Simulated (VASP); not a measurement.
The cell holds one Sc (hcp) (0 0 0 1) slab, with vacuum along c, ions free to move until forces fall under 0.03 eV/Å, no reconstruction beyond this cell, dipole correction on.

Consider the following.

```
Sc
1.0
    3.31754     0.00000     0.00000
   -1.65877     2.87307     0.00000
    0.00000     0.00000    25.00359
Sc
4
Cartesian
  1.65877   0.95769  11.18605
  0.00000   1.91538   8.66957
  1.65877   0.95769  16.33402
  0.00000   1.91538  13.81753
```

Calculation: PBE GGA, VASP's PBE PAW potentials (set 64) (plane waves; VASP). Run with 400 eV cut-off, 10×10×1 Γ-centred mesh, first-order Methfessel-Paxton smearing of 0.10 eV, potentials Sc_sv.

Slab and bulk use different k-meshes, so the surface energy is good to a few per cent at best.

| Item | Value |
|---|---|
| surface energy | 79 meV/Å^2 |
| work function | 3.40 eV |
| band gap (on the k-mesh) | none (metal, semimetal or under 0.01 eV) |

The cell is a thin slab with vacuum, built from Sc (hcp): (001) face.
